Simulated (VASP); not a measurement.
LaAs in VASP 6.6.1, single-point calculation

INCAR

```
NSW = 0
NELM = 83
SIGMA = 0.02
LCHARG = .FALSE.
ISYM = -1
LREAL = .FALSE.
ISMEAR = -1
ENCUT = 520
EDIFF = 1E-7
IBRION = -1
ISIF = 2
LASPH = .TRUE.
NBANDS = 15
LWAVE = .FALSE.
PREC = Accurate
GGA = PE
```

KPOINTS

```
KPOINTS created by Atomic Simulation Environment
0
Gamma
4 4 4
0 0 0
```

POSCAR

```
La As
 1.0000000000000000
     0.2467215174000000    3.4768464997000001    3.4768464997000001
     3.4768464997000001    0.2467215174000000    3.4768464997000001
     3.4768464997000001    3.4768464997000001    0.2467215174000000
 La  As
   1   1
Cartesian
  0.0497121604738054  0.0497121604738054  0.0497121604738054
  1.7503914687261943  1.7503914687261943  1.7503914687261941
```

The recommended PBE PAW datasets give the neutral cell 16 valence electrons.

Command

```
mpirun -np 1 vasp_std
```

OSZICAR

```
N       E                     dE             d eps       ncg     rms          rms(c)
DAV:   1     0.139598223060E+03    0.13960E+03   -0.55221E+03  1920   0.122E+03
DAV:   2     0.438174803505E+01   -0.13522E+03   -0.12450E+03  2450   0.188E+02
DAV:   3    -0.115228296958E+02   -0.15905E+02   -0.15536E+02  2685   0.106E+02
DAV:   4    -0.123234216275E+02   -0.80059E+00   -0.79667E+00  3620   0.186E+01
DAV:   5    -0.123518611201E+02   -0.28439E-01   -0.28423E-01  2458   0.332E+00    0.397E+00
DAV:   6    -0.117270042596E+02    0.62486E+00   -0.17430E+00  2954   0.538E+00    0.223E+00
DAV:   7    -0.116642090548E+02    0.62795E-01   -0.31063E-01  3321   0.295E+00    0.107E+00
DAV:   8    -0.116756044571E+02   -0.11395E-01   -0.53330E-02  3378   0.204E+00    0.324E-01
DAV:   9    -0.116776751752E+02   -0.20707E-02   -0.89966E-03  3737   0.995E-01    0.128E-01
DAV:  10    -0.116777787955E+02   -0.10362E-03   -0.11265E-03  2731   0.182E-01    0.637E-02
DAV:  11    -0.116779291340E+02   -0.15034E-03   -0.26228E-04  2808   0.995E-02    0.101E-02
DAV:  12    -0.116779342389E+02   -0.51049E-05   -0.21250E-05  3120   0.363E-02    0.517E-03
DAV:  13    -0.116779378164E+02   -0.35776E-05   -0.81819E-06  3082   0.203E-02    0.266E-03
DAV:  14    -0.116779380085E+02   -0.19205E-06   -0.11761E-06  3195   0.115E-02    0.776E-04
DAV:  15    -0.116779380618E+02   -0.53305E-07   -0.87689E-08  2005   0.219E-03
   1 F= -.11677938E+02 E0= -.11677938E+02  d E =-.242366E-10
```

From OUTCAR

```
k-points           NKPTS =     64   k-points in BZ     NKDIM =     64   number of bands    NBANDS=     15

   NELECT =      16.0000    total number of electrons

   dimension x,y,z NGX =    40 NGY =   40 NGZ =   40
   dimension x,y,z NGXF=    80 NGYF=   80 NGZF=   80

  energy-cutoff  :      520.00
  volume of cell :       75.13
      direct lattice vectors                 reciprocal lattice vectors
     0.246721517  3.476846500  3.476846500    -0.160096732  0.149488812  0.149488812
     3.476846500  0.246721517  3.476846500     0.149488812 -0.160096732  0.149488812
     3.476846500  3.476846500  0.246721517     0.149488812  0.149488812 -0.160096732

 k-points in reciprocal lattice and weights: KPOINTS created by Atomic Simulation Env
   0.00000000  0.00000000  0.00000000       0.016
   0.25000000  0.00000000 -0.00000000       0.016
   0.50000000  0.00000000 -0.00000000       0.016
  -0.25000000  0.00000000  0.00000000       0.016
   0.00000000  0.25000000 -0.00000000       0.016
   0.25000000  0.25000000 -0.00000000       0.016
   0.50000000  0.25000000 -0.00000000       0.016
  -0.25000000  0.25000000  0.00000000       0.016
   ...

 E-fermi :   4.0558

 k-point     1 :       0.0000    0.0000    0.0000
  band No.  band energies     occupation
      1     -28.4500      2.00000
      2     -12.1531      2.00000
      3     -12.1146      2.00000
      4     -12.1146      2.00000
      5      -5.5111      2.00000
      6       2.0830      2.00000
      7       2.5407      2.00000
      8       2.5407      2.00000
      9       5.1317      0.00000
     10       6.2380      0.00000
     11       6.2955      0.00000
     12       6.2955      0.00000
     13       6.4380      0.00000
     14       6.4380      0.00000
     15       6.4711      0.00000

 k-point     2 :       0.2500    0.0000   -0.0000
  band No.  band energies     occupation
      1     -28.4413      2.00000
      2     -12.2899      2.00000
      3     -12.1597      2.00000
      4     -12.1401      2.00000
      5      -5.2347      2.00000
      6       2.1199      2.00000
      7       2.4671      2.00000
      8       2.6872      2.00000
      9       5.8615      0.00000
     10       5.9222      0.00000
     11       6.1556      0.00000
     12       6.2614      0.00000
     13       6.3872      0.00000
     14       6.3995      0.00000
     15       6.4465      0.00000

 k-point     3 :       0.5000    0.0000   -0.0000
  band No.  band energies     occupation
      1     -28.4326      2.00000
      2     -12.4472      2.00000
      3     -12.1720      2.00000
      4     -12.1653      2.00000
      5      -4.9992      2.00000
      6       2.4153      2.00000
      7       2.6398      2.00000
      8       2.7629      2.00000
      9       5.9343      0.00000
     10       5.9722      0.00000
     11       6.1591      0.00000
     12       6.1983      0.00000
     13       6.3990      0.00000
     14       6.4180      0.00000
     15       6.4494      0.00000

 ...

  Total        0.7809173      0.7809226      0.7809187     -0.3315369     -0.3315333     -0.3315335
  in kB       16.6540359     16.6541479     16.6540650     -7.0704382     -7.0703601     -7.0703657
  external PRESSURE =      16.6540829 kB  Pullay stress =       0.0000000 kB

 POSITION                                       TOTAL-FORCE (eV/Angst)
 -----------------------------------------------------------------------------------
      0.04971      0.04971      0.04971        -0.001844     -0.001843     -0.001848
      1.75039      1.75039      1.75039         0.001844      0.001843      0.001848
 -----------------------------------------------------------------------------------
    total drift:                               -0.000275     -0.000269     -0.000277

  FREE ENERGIE OF THE ION-ELECTRON SYSTEM (eV)
  ---------------------------------------------------
  free  energy   TOTEN  =       -11.6779380618 eV

  energy  without entropy=      -11.6779380618  energy(sigma->0) =      -11.67793806
```

It converged. Results: gap between bands v and c on the k mesh 1.34 eV; least direct gap on the k mesh 1.36 eV; pressure 1.7 GPa. Band v is the last that the valence electrons fill when counted band by band, and c is the next.

On sound settings PBE gives a gap of 1.37 eV on its mesh and a pressure of 1.7 GPa for the intended cell.

The run took about 1.9 min on one core of a shared host (Intel Xeon Platinum 8488C) and held 0.28 GiB at most.
